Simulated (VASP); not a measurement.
# Rh in VASP: single point with RPBE

Aim: the single point of Rh with RPBE.

Program: VASP 6.6.1. These are calculated values, not measurements. Logs are shortened: lines on timing, memory, paths and dates and some standing lists are left out, and cuts for length are marked.

**1. The slab as given**

The cell holds a slab with vacuum, 4 atoms: a = 2.687 Å, b = 2.687 Å, c = 23.700 Å, α = 90.00°, β = 90.00°, γ = 90.00°.

The cell was built by a generator and needn't be a form met in nature.

**2. Single point, RPBE**

INCAR reads:

```
SYSTEM = Rh
  PREC = Accurate
  ENCUT = 520
  EDIFF = 1E-7
  ISMEAR = -1
  SIGMA = 0.1
  LREAL = .False.
  LASPH = .True.
  NELM = 80
  ALGO = Normal
  ISIF = 2
  LWAVE = .False.
  LCHARG = .True.
  LDIPOL = .True.
  IDIPOL = 3
  DIPOL = 0.5 0.5 0.501
  GGA = RP
  LELF = .True.
  LVHAR = .True.
  LVACPOTAV = .True.
  NBANDS = 38
```

KPOINTS reads:

```
regular mesh
0
Gamma
  11 11 1
  0 0 0
```

POSCAR reads:

```
Rh
1.0
    2.6870057685      0.0000000000      0.0000000000
    0.0000000000      2.6870057685      0.0000000000
    0.0000000000      0.0000000000     23.7000000000
Rh
4
Direct
    0.5000000000      0.5000000000      0.3797468354
    0.0000000000      0.0000000000      0.4599156118
    0.5000000000      0.5000000000      0.5426587079
    0.0000000000      0.0000000000      0.6224806972
```

Potentials or basis: VASP PAW PBE potentials, release 64 (Rh_pv).

Started as:

```
$ cat potpaw_PBE.64/Rh_pv/POTCAR > POTCAR
$ mpirun -np 1 vasp_std > vasp.out
```

OUTCAR:

```text
SYSTEM = Rh
   PREC = Accurate
   ENCUT = 520
   EDIFF = 1E-7
   ISMEAR = -1
   LREAL = .False.
   LASPH = .True.
   NELM = 80
   ISIF = 2
   GGA = RP

 ion  position               nearest neighbor table
   1  0.500  0.500  0.380-   2 2.69   2 2.69   2 2.69   2 2.69
   2  0.000  0.000  0.460-   1 2.69   1 2.69   1 2.69   1 2.69   3 2.73   3 2.73   3 2.73   3 2.73

   3  0.500  0.500  0.543-   4 2.68   4 2.68   4 2.68   4 2.68   2 2.73   2 2.73   2 2.73   2 2.73

   4  0.000  0.000  0.622-   3 2.68   3 2.68   3 2.68   3 2.68

  LATTYP: Found a simple tetragonal cell.
 ALAT       =     2.6870057685
 C/A-ratio  =     8.8202266917

  Lattice vectors:

 A1 = (   2.6870057685,   0.0000000000,   0.0000000000)
 A2 = (   0.0000000000,   2.6870057685,   0.0000000000)
 A3 = (   0.0000000000,   0.0000000000,  23.7000000000)

Analysis of symmetry for initial positions (statically):
=====================================================================
 Subroutine PRICEL returns:
 Original cell was already a primitive cell.

 Routine SETGRP: Setting up the symmetry group for a
 simple tetragonal supercell.

 Subroutine GETGRP returns: Found  8 space group operations
 (whereof  8 operations were pure point group operations)
 out of a pool of 16 trial point group operations.

The static configuration has the point symmetry C_4v.

Analysis of symmetry for dynamics (positions and initial velocities):
=====================================================================
 Subroutine PRICEL returns:
 Original cell was already a primitive cell.

 Routine SETGRP: Setting up the symmetry group for a
 simple tetragonal supercell.

 Subroutine GETGRP returns: Found  8 space group operations
 (whereof  8 operations were pure point group operations)
 out of a pool of 16 trial point group operations.

The dynamic configuration has the point symmetry C_4v.

 Subroutine INISYM returns: Found  8 space group operations
 (whereof  8 operations are pure point group operations),
 and found     1 'primitive' translations

----------------------------------------------------------------------------------------

                                     Primitive cell

  volume of cell :     171.1140

  direct lattice vectors                    reciprocal lattice vectors
     2.687005769  0.000000000  0.000000000     0.372161464  0.000000000  0.000000000
     0.000000000  2.687005769  0.000000000     0.000000000  0.372161464  0.000000000
     0.000000000  0.000000000 23.700000000     0.000000000  0.000000000  0.042194093

  length of vectors
     2.687005769  2.687005769 23.700000000     0.372161464  0.372161464  0.042194093

  position of ions in fractional coordinates (direct lattice)
     0.500000000  0.500000000  0.379746835
     0.000000000  0.000000000  0.459915612
     0.500000000  0.500000000  0.542658708
     0.000000000  0.000000000  0.622480697

  ion indices of the primitive-cell ions
   primitive index   ion index
                 1           1
                 2           2
                 3           3
                 4           4

----------------------------------------------------------------------------------------

 KPOINTS: regular mesh

Automatic generation of k-mesh.
 Grid dimensions read from file:
 generate k-points for:   11   11    1

 Generating k-lattice:

  Cartesian coordinates                     Fractional coordinates (reciprocal lattice)
     0.033832860  0.000000000  0.000000000     0.090909091  0.000000000  0.000000000
     0.000000000  0.033832860  0.000000000     0.000000000  0.090909091  0.000000000
     0.000000000  0.000000000  0.042194093     0.000000000  0.000000000  1.000000000

  Length of vectors
     0.033832860  0.033832860  0.042194093

  Shift w.r.t. Gamma in fractional coordinates (k-lattice)
     0.000000000  0.000000000  0.000000000

 Subroutine IBZKPT returns following result:
 ===========================================

 Found     21 irreducible k-points:

 Following reciprocal coordinates:
            Coordinates               Weight
  0.000000  0.000000  0.000000      1.000000
  0.090909  0.000000  0.000000      4.000000
  0.181818  0.000000  0.000000      4.000000
  0.272727  0.000000  0.000000      4.000000
  0.363636  0.000000  0.000000      4.000000
  0.454545  0.000000  0.000000      4.000000
[... 13 lines left out ...]
  0.454545  0.363636  0.000000      8.000000
  0.454545  0.454545  0.000000      4.000000
   k-points           NKPTS =     21   k-points in BZ     NKDIM =     21   number of bands    NBANDS=     38
   number of dos      NEDOS =    301   number of ions     NIONS =      4
   total plane-waves  NPLWV =  72000
   dimension x,y,z NGX =    20 NGY =   20 NGZ =  180
   dimension x,y,z NGXF=    40 NGYF=   40 NGZF=  360
   ions per type =               4
   NGX,Y,Z   is equivalent  to a cutoff of  12.37, 12.37, 12.63 a.u.
   NGXF,Y,Z  is equivalent  to a cutoff of  24.75, 24.75, 25.25 a.u.
 SYSTEM =  Rh
   PREC   = accura    normal or accurate (medium, high low for compatibility)
   ISTART =      0    job   : 0-new  1-cont  2-samecut
   ICHARG =      2    charge: 1-file 2-atom 10-const
   ISPIN  =      1    spin polarized calculation?
   LNONCOLLINEAR =      F non collinear calculations
   LSORBIT =      F    spin-orbit coupling
   LASPH  =      T    aspherical Exc in radial PAW
   ENCUT  =  520.0 eV  38.22 Ry    6.18 a.u.   5.00  5.00 44.07*2*pi/ulx,y,z
   NELM   =     80;   NELMIN=  2; NELMDL= -5     # of ELM steps
   EDIFF  = 0.1E-06   stopping-criterion for ELM
   LREAL  =      F    real-space projection
   EDIFFG = 0.1E-05   stopping-criterion for IOM
   NSW    =      0    number of steps for IOM
   IBRION =     -1    ionic relax: 0-MD 1-quasi-New 2-CG
   NFREE  =      0    steps in history (QN), initial steepest desc. (CG)
   ISIF   =      2    stress and relaxation
   ISYM   =      2    0-nonsym 1-usesym 2-fastsym
   POTIM  = 0.5000    time-step for ionic-motion
   TEBEG  =    0.0;   TEEND  =   0.0 temperature during run
   PSTRESS=    0.0 pullay stress
   NELECT =      60.0000    total number of electrons
   NUPDOWN=      -1.0000    fix difference up-down
   EMIN   =  10.00;   EMAX   =-10.00  energy-range for DOS
   EFERMI =   0.00;   METHOD = LEGACY
   ISMEAR =    -1;   SIGMA  =   0.10  broadening in eV -4-tet -1-fermi 0-gaus
   EFERMI_NEDOS =   21; number of points for ismear=-14 and -15
   IALGO  =     38    algorithm
   IMIX   =      4    mixing-type and parameters
     AMIX     =   0.40;   BMIX     =  1.00
     AMIX_MAG =   1.60;   BMIX_MAG =  1.00
  volume/ion in A,a.u.               =      42.78       288.68
  Fermi-wavevector in a.u.,A,eV,Ry     =   1.154419  2.181535 18.132251  1.332683
  Thomas-Fermi vector in A             =   2.291055
   LORBIT       =      0    0 simple, 1 ext, 2 COOP (PROOUT), +10 PAW based schemes
   GGA     = RP    functional components
   LHFCALC =     F    Hartree Fock is set to
   AEXX    =    0.0000 exact exchange contribution
   IVDW    =     0    specifies the selected vdW correction
   LEPSILON=     F    determine dielectric tensor
   LRPA    =     F    only Hartree local field effects (RPA)
 non-spin polarized calculation
  energy-cutoff  :      520.00
  volume of cell :      171.11
 maximum number of plane-waves:      4655
 NGX is ok and might be reduce to    20
   NGX =  9   NGY =  9   NGZ = 89

 dipolmoment           0.000000      0.000000     -0.000002 electrons x Angstroem

 number of electron      60.0000014 magnetization

 dipolmoment           0.000000      0.000000      0.000001 electrons x Angstroem

 Free energy of the ion-electron system (eV)
  ---------------------------------------------------
  ext. energy  EPLUGINS =         0.00000000
  ---------------------------------------------------
  free energy    TOTEN  =       -24.61680282 eV

  energy without entropy =      -24.37007210  energy(sigma->0) =      -24.49343746

 E-fermi :   0.5254     XC(G=0):  -5.3459

 val. band max:        0.5059679998   @ k =   0.4545   0.0909   0.0000
 cond. band min:       0.5310339240   @ k =   0.1818   0.0000   0.0000
 fundamental gap:      0.0250659242
 Fermi energy:         0.5253633774

 k-point     1 :       0.0000    0.0000    0.0000
  band No.  band energies     occupation
      1     -46.3777      2.00000
      2     -46.0909      2.00000
      3     -46.0278      2.00000
      4     -46.0278      2.00000
      5     -45.9194      2.00000
      6     -45.9194      2.00000
[... 30 lines left out ...]
     37       2.9449      0.00000
     38       5.2953      0.00000

 k-point     2 :       0.0909    0.0000    0.0000
  band No.  band energies     occupation
      1     -46.3703      2.00000
      2     -46.1203      2.00000
      3     -46.0308      2.00000
      4     -46.0224      2.00000
      5     -45.9546      2.00000
      6     -45.9182      2.00000
[... 30 lines left out ...]
     37       3.7247      0.00000
     38       5.5048      0.00000

 k-point     3 :       0.1818    0.0000    0.0000
  band No.  band energies     occupation
      1     -46.3533      2.00000
      2     -46.1989      2.00000
      3     -46.0444      2.00000
      4     -46.0394      2.00000
      5     -46.0074      2.00000
      6     -45.9155      2.00000
[... 30 lines left out ...]
     37       4.9152      0.00000
     38       6.1080      0.00000

 k-point     4 :       0.2727    0.0000    0.0000
  band No.  band energies     occupation
      1     -46.3472      2.00000
      2     -46.2994      2.00000
      3     -46.1355      2.00000
      4     -46.0635      2.00000
      5     -45.9860      2.00000
      6     -45.9137      2.00000
[... 30 lines left out ...]
     37       6.0327      0.00000
     38       6.9620      0.00000
[... 580 lines left out ...]
      4     -46.1914      2.00000
      5     -46.1560      2.00000
      6     -46.0678      2.00000
[... 30 lines left out ...]
     37       8.3654      0.00000
     38       9.8515      0.00000

 k-point    20 :       0.4545    0.3636    0.0000
  band No.  band energies     occupation
      1     -46.3887      2.00000
      2     -46.3839      2.00000
      3     -46.2433      2.00000
      4     -46.2185      2.00000
      5     -46.1288      2.00000
      6     -46.0943      2.00000
[... 30 lines left out ...]
     37       8.2600      0.00000
     38       9.5920      0.00000

 k-point    21 :       0.4545    0.4545    0.0000
  band No.  band energies     occupation
      1     -46.4070      2.00000
      2     -46.4069      2.00000
      3     -46.2507      2.00000
      4     -46.2411      2.00000
      5     -46.1218      2.00000
      6     -46.1057      2.00000
[... 30 lines left out ...]
     37       9.5384      0.00000
     38      10.9460      0.00000

------------------------ aborting loop because EDIFF is reached ----------------------------------------

  FORCE on cell =-STRESS in cart. coord.  units (eV):
  Direction    XX          YY          ZZ          XY          YZ          ZX
  --------------------------------------------------------------------------------------
  -------------------------------------------------------------------------------------
  Total       -0.2317371     -0.2317371     -0.1371950      0.0000000      0.0000000      0.0000000
  in kB       -2.1698046     -2.1698046     -1.2845860      0.0000000      0.0000000      0.0000000
  external PRESSURE =      -1.8747317 kB  Pullay stress =       0.0000000 kB

 VOLUME and BASIS-vectors are now :
 -----------------------------------------------------------------------------
  energy-cutoff  :      520.00
  volume of cell :      171.11
      direct lattice vectors                 reciprocal lattice vectors
     2.687005769  0.000000000  0.000000000     0.372161464  0.000000000  0.000000000
     0.000000000  2.687005769  0.000000000     0.000000000  0.372161464  0.000000000
     0.000000000  0.000000000 23.700000000     0.000000000  0.000000000  0.042194093

 POSITION                                       TOTAL-FORCE (eV/Angst)
 -----------------------------------------------------------------------------------
      1.34350      1.34350      9.00000         0.000000      0.000000      0.062509
      0.00000      0.00000     10.90000         0.000000      0.000000     -0.077910
      1.34350      1.34350     12.86101        -0.000000     -0.000000      0.021996
      0.00000      0.00000     14.75279         0.000000      0.000000     -0.006595
 -----------------------------------------------------------------------------------
    total drift:                                0.000000      0.000000     -0.000219

  FREE ENERGIE OF THE ION-ELECTRON SYSTEM (eV)
  ---------------------------------------------------
  free  energy   TOTEN  =       -24.6168028204 eV

  energy  without entropy=      -24.3700720989  energy(sigma->0) =      -24.49343746

 vacuum level on the upper side and lower side of the slab         5.426         5.426
```

Wall time 2.6 min (1 thread of Intel Xeon Platinum 8488C (Sapphire Rapids), shared host); peak memory 0.29 GiB.

What came out:

```yaml
Free_energy: -24.6168 eV
Largest_force: 0.078 eV/Å
Band_gap_on_the_k_mesh: none (metal or under the smearing width)
Work_function_of_the_upper_face: 4.90 eV
Work_function_of_the_lower_face: 4.90 eV
```

Forces in eV/Å, atoms in the order of the input:
```
Rh   0.000  0.000  0.063
Rh   0.000  0.000 -0.078
Rh   0.000  0.000  0.022
Rh   0.000  0.000 -0.007
```

Caveat: the PAW data sets were made with another functional, which shifts forces and pressure a little.
